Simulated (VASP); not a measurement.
All values below come from PBE GGA, VASP's PBE PAW potentials (set 64) (plane waves; VASP).

The input files of a VASP run:

**POSCAR**
```
Ge(100) with 4 H
1
    8.1458700000     0.0000000000     0.0000000000
    0.0000000000     8.1458700000     0.0000000000
    0.0000000000     0.0000000000    27.5352000000
Ge H
32 12
Direct
  0.0000000000   0.0000000000   0.3073681294
  0.2500000000   0.0000000000   0.3584036826
  0.2500000000   0.2453638448   0.4121962927
  0.0000000000   0.2442943768   0.4649477960
  0.0000000000   0.0000000000   0.5213555166
  0.2500000000   0.0000000000   0.5755682962
  0.2500000000   0.2656099307   0.6232987256
  0.0000000000   0.3446180568   0.6701835190
  0.0000000000   0.5000000000   0.3092080215
  0.2500000000   0.5000000000   0.3610046950
  0.2500000000   0.7546361552   0.4121962927
  0.0000000000   0.7557056232   0.4649477960
  0.0000000000   0.5000000000   0.5141198876
  0.2500000000   0.5000000000   0.5653582584
  0.2500000000   0.7343900693   0.6232987256
  0.0000000000   0.6553819432   0.6701835190
  0.5000000000   0.0000000000   0.3073681294
  0.7500000000   0.0000000000   0.3584036826
  0.7500000000   0.2453638448   0.4121962927
  0.5000000000   0.2442943768   0.4649477960
  0.5000000000   0.0000000000   0.5213555166
  0.7500000000   0.0000000000   0.5755682962
  0.7500000000   0.2656099307   0.6232987256
  0.5000000000   0.3446180568   0.6701835190
  0.5000000000   0.5000000000   0.3092080215
  0.7500000000   0.5000000000   0.3610046950
  0.7500000000   0.7546361552   0.4121962927
  0.5000000000   0.7557056232   0.4649477960
  0.5000000000   0.5000000000   0.5141198876
  0.7500000000   0.5000000000   0.5653582584
  0.7500000000   0.7343900693   0.6232987256
  0.5000000000   0.6553819432   0.6701835190
  0.0000000000   0.1506177532   0.2729599673
  1.0000000000   0.8493822468   0.2729599673
  0.0000000000   0.6500466657   0.2742667344
  1.0000000000   0.3499533343   0.2742667344
  0.5000000000   0.1506177532   0.2729599673
  0.5000000000   0.8493822468   0.2729599673
  0.5000000000   0.6500466657   0.2742667344
  0.5000000000   0.3499533343   0.2742667344
  1.0000000000   0.2770291925   0.7234897212
  0.0000000000   0.7229708075   0.7234897212
  0.5000000000   0.2770291925   0.7234897212
  0.5000000000   0.7229708075   0.7234897212
```

### KPOINTS
```
Automatic mesh
0
Gamma
4 4 1
0 0 0
```

### INCAR
```
SYSTEM = Ge(100) with 4 H
PREC = Normal
ENCUT = 450
EDIFF = 1E-6
NELM = 100
ALGO = Normal
LREAL = Auto
LASPH = .TRUE.
ISMEAR = 0
SIGMA = 0.05
GGA = PE
LMAXMIX = 4
LWAVE = .TRUE.
LCHARG = .FALSE.
NELMIN = 4
LDIPOL = .TRUE.
IDIPOL = 3
DIPOL = 0.5 0.5 0.5
SYMPREC = 1E-4
LVHAR = .TRUE.
LORBIT = 11
```

POTCAR, in this order: Ge H (PBE.64 set). Program: vasp_std. Read from the step before: WAVECAR.

Output of the run:

File OSZICAR:
```
       N       E                     dE             d eps       ncg     rms          rms(c)
DAV:   1    -0.180194696447E+03   -0.18019E+03   -0.17278E-04  2172   0.656E-02    0.124E-02
DAV:   2    -0.180194654140E+03    0.42307E-04   -0.12441E-04  2108   0.704E-02    0.540E-03
DAV:   3    -0.180194649616E+03    0.45246E-05   -0.17271E-05  2071   0.205E-02    0.244E-03
DAV:   4    -0.180194649421E+03    0.19442E-06   -0.82567E-06  1988   0.700E-03
   1 F= -.18019465E+03 E0= -.18019465E+03  d E =-.468104E-15
```

OUTCAR:
```
------------------------ aborting loop because EDIFF is reached ----------------------------------------
  FORCE on cell =-STRESS in cart. coord.  units (eV):
  Direction    XX          YY          ZZ          XY          YZ          ZX
  --------------------------------------------------------------------------------------
  Total        0.3614361      4.6148160     -3.3623506      0.0000000      0.0000000      0.0000000
  in kB        0.3169414      4.0467072     -2.9484271      0.0000000      0.0000000      0.0000000
  external PRESSURE =       0.4717405 kB  Pullay stress =       0.0000000 kB
  volume of cell :     1827.10
      direct lattice vectors                 reciprocal lattice vectors
     8.145870000  0.000000000  0.000000000     0.122761596  0.000000000  0.000000000
     0.000000000  8.145870000  0.000000000     0.000000000  0.122761596  0.000000000
     0.000000000  0.000000000 27.535200000     0.000000000  0.000000000  0.036317150
 POSITION                                       TOTAL-FORCE (eV/Angst)
 -----------------------------------------------------------------------------------
      0.00000      0.00000      8.46344         0.000000     -0.000000     -0.008662
      2.03647      0.00000      9.86872        -0.000000     -0.000000     -0.049504
      2.03647      1.99870     11.34991         0.000000     -0.006936      0.032594
      0.00000      1.98999     12.80243        -0.000000      0.012114      0.000154
      0.00000      0.00000     14.35563        -0.000000     -0.000000     -0.014008
      2.03647      0.00000     15.84839        -0.000000     -0.000000      0.029786
      2.03647      2.16362     17.16266        -0.000000     -0.010829      0.016979
      0.00000      2.80721     18.45364        -0.000000     -0.015744     -0.043873
      0.00000      4.07294      8.51410        -0.000000     -0.000000      0.054254
      2.03647      4.07294      9.94034        -0.000000     -0.000000     -0.035505
      2.03647      6.14717     11.34991         0.000000      0.006936      0.032594
      0.00000      6.15588     12.80243        -0.000000     -0.012114      0.000154
      0.00000      4.07294     14.15639        -0.000000     -0.000000     -0.030696
      2.03647      4.07294     15.56725        -0.000000     -0.000000     -0.046160
      2.03647      5.98225     17.16266         0.000000      0.010829      0.016979
      0.00000      5.33866     18.45364        -0.000000      0.015744     -0.043873
      4.07294      0.00000      8.46344        -0.000000     -0.000000     -0.008662
      6.10940      0.00000      9.86872        -0.000000     -0.000000     -0.049504
      6.10940      1.99870     11.34991         0.000000     -0.006936      0.032594
      4.07294      1.98999     12.80243        -0.000000      0.012114      0.000154
      4.07294      0.00000     14.35563        -0.000000     -0.000000     -0.014008
      6.10940      0.00000     15.84839        -0.000000     -0.000000      0.029786
      6.10940      2.16362     17.16266        -0.000000     -0.010829      0.016979
      4.07294      2.80721     18.45364        -0.000000     -0.015744     -0.043873
      4.07294      4.07294      8.51410         0.000000     -0.000000      0.054254
      6.10940      4.07294      9.94034        -0.000000     -0.000000     -0.035505
      6.10940      6.14717     11.34991         0.000000      0.006936      0.032594
      4.07294      6.15588     12.80243         0.000000     -0.012114      0.000154
      4.07294      4.07294     14.15639         0.000000     -0.000000     -0.030696
      6.10940      4.07294     15.56725        -0.000000     -0.000000     -0.046160
      6.10940      5.98225     17.16266        -0.000000      0.010829      0.016979
      4.07294      5.33866     18.45364         0.000000      0.015744     -0.043873
      0.00000      1.22691      7.51601        -0.000000      0.016469     -0.011831
      0.00000      6.91896      7.51601        -0.000000     -0.016469     -0.011831
      0.00000      5.29520      7.55199        -0.000000     -0.021008      0.072898
      0.00000      2.85067      7.55199        -0.000000      0.021008      0.072898
      4.07294      1.22691      7.51601         0.000000      0.016469     -0.011831
      4.07294      6.91896      7.51601         0.000000     -0.016469     -0.011831
      4.07294      5.29520      7.55199        -0.000000     -0.021008      0.072898
      4.07294      2.85067      7.55199        -0.000000      0.021008      0.072898
      0.00000      2.25664     19.92143        -0.000000      0.004878     -0.016673
      0.00000      5.88923     19.92143        -0.000000     -0.004878     -0.016673
      4.07294      2.25664     19.92143        -0.000000      0.004878     -0.016673
      4.07294      5.88923     19.92143        -0.000000     -0.004878     -0.016673
 -----------------------------------------------------------------------------------
    total drift:                                0.000000     -0.000000     -0.199239
  FREE ENERGIE OF THE ION-ELECTRON SYSTEM (eV)
  ---------------------------------------------------
  free  energy   TOTEN  =      -180.1946494213 eV

  energy  without entropy=     -180.1946494213  energy(sigma->0) =     -180.19464942

 total charge

# of ion       s       p       d       tot
------------------------------------------
    1        1.103   1.367   0.081   2.550
    2        1.121   1.241   0.054   2.416
    3        1.130   1.206   0.054   2.390
    4        1.133   1.200   0.054   2.387
    5        1.137   1.175   0.050   2.362
    6        1.137   1.157   0.051   2.346
    7        1.128   1.208   0.053   2.389
    8        1.108   1.264   0.065   2.437
    9        1.103   1.357   0.080   2.539
   10        1.124   1.221   0.052   2.397
   11        1.130   1.206   0.054   2.390
   12        1.133   1.200   0.054   2.387
   13        1.130   1.226   0.057   2.413
   14        1.130   1.234   0.056   2.420
   15        1.128   1.208   0.053   2.389
   16        1.108   1.264   0.065   2.437
   17        1.103   1.367   0.081   2.550
   18        1.121   1.241   0.054   2.416
   19        1.130   1.206   0.054   2.390
   20        1.133   1.200   0.054   2.387
   21        1.137   1.175   0.050   2.362
   22        1.137   1.157   0.051   2.346
   23        1.128   1.208   0.053   2.389
   24        1.108   1.264   0.065   2.437
   25        1.103   1.357   0.080   2.539
   26        1.124   1.221   0.052   2.397
   27        1.130   1.206   0.054   2.390
   28        1.133   1.200   0.054   2.387
   29        1.130   1.226   0.057   2.413
   30        1.130   1.234   0.056   2.420
   31        1.128   1.208   0.053   2.389
   32        1.108   1.264   0.065   2.437
   33        0.538   0.014   0.000   0.552
   34        0.538   0.014   0.000   0.552
   35        0.536   0.014   0.000   0.549
   36        0.536   0.014   0.000   0.549
   37        0.538   0.014   0.000   0.552
   38        0.538   0.014   0.000   0.552
   39        0.536   0.014   0.000   0.549
   40        0.536   0.014   0.000   0.549
...
```
(Selected blocks of OUTCAR.)

This is a single-point run at fixed atoms, and its electronic loop converged. Forces of up to 0.08 eV/Å remain, so the geometry is not fully relaxed.

The cell is a thin slab with vacuum, built from Ge in the diamond structure. The 4 H of the title sit on the top face; the other 8 H saturate the bottom face.
